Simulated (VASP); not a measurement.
An input for Quantum ESPRESSO's pw.x (written as the equivalent of a VASP run, and not itself run):

```
&CONTROL
  calculation = 'scf'
  pseudo_dir = './pseudo'
  outdir = './out'
  tprnfor = .true.
  tstress = .true.
/
&SYSTEM
  ibrav = 0
  nat = 8
  ntyp = 3
  ecutwfc = 84
  occupations = 'smearing'
  smearing = 'fermi-dirac'
  degauss = 0.00147
  input_dft = 'pbe'
/
&ELECTRONS
  conv_thr = 7.3e-08
  electron_maxstep = 100
/
ATOMIC_SPECIES
  Zn 65.380 Zn.upf
  Ge 72.630 Ge.upf
  P 30.974 P.upf
CELL_PARAMETERS angstrom
    -2.7212400    2.7212400    5.3647650
     2.7212400   -2.7212400    5.3647650
     2.7212400    2.7212400   -5.3647650
ATOMIC_POSITIONS crystal
  Zn   0.7354830  0.2586760  0.4913260
  Zn   0.0114770 -0.0133550 -0.0129450
  Ge   0.2457550  0.7308970  0.4811750
  Ge   0.4905070  0.5018390 -0.0024000
  P    0.1289840  0.6227910  0.0065400
  P    0.3938460  0.3878930  0.5348230
  P    0.6232880  0.1405470  1.0064120
  P    0.8706600  0.8707120  0.4950680
K_POINTS automatic
  3 3 4 0 0 0
```

Q: Translate this input to VASP (INCAR, KPOINTS, POSCAR, choice of POTCAR).

A: Several could match; the one computed here: 
KPOINTS:
```
Automatic mesh
0
Gamma
3 3 4
0 0 0
```

INCAR:
```
SYSTEM  =  ZnGeP2
PREC  =  Accurate; ENCUT  =  300; LREAL  =  .FALSE.
LASPH  =  .TRUE.
EDIFF  =  1E-6; NELM  =  100; ALGO  =  Normal
LMAXMIX  =  4
ISMEAR  =  -1; SIGMA  =  0.02
GGA  =  PE
ISIF  =  2
LWAVE  =  .FALSE.; LCHARG  =  .FALSE.
```

POSCAR:
```
ZnGeP2
1
   -2.7212400000     2.7212400000     5.3647650000
    2.7212400000    -2.7212400000     5.3647650000
    2.7212400000     2.7212400000    -5.3647650000
Zn Ge P
2 2 4
Direct
  0.7354830000   0.2586760000   0.4913260000
  0.0114770000  -0.0133550000  -0.0129450000
  0.2457550000   0.7308970000   0.4811750000
  0.4905070000   0.5018390000  -0.0024000000
  0.1289840000   0.6227910000   0.0065400000
  0.3938460000   0.3878930000   0.5348230000
  0.6232880000   0.1405470000   1.0064120000
  0.8706600000   0.8707120000   0.4950680000
```

POTCAR, in this order: Zn Ge_d P (PBE.64 set). Program: vasp_std.

What does not carry over: the potentials are each code's own (VASP's PAW set, PseudoDojo norm-conserving files in pw.x), so ENCUT and ecutwfc are chosen apart and not converted; conv_thr bounds pw.x's estimated SCF error, while EDIFF bounds the energy change between steps.

The structure comes from a computed database's ZnGeP2 entry; how it stands against other phases isn't given here. The cell was not relaxed at this level, atoms are displaced from their ideal sites. The k-mesh is coarse (spacing up to 0.43 per Å, 2π included), so the numbers may not be converged in it.
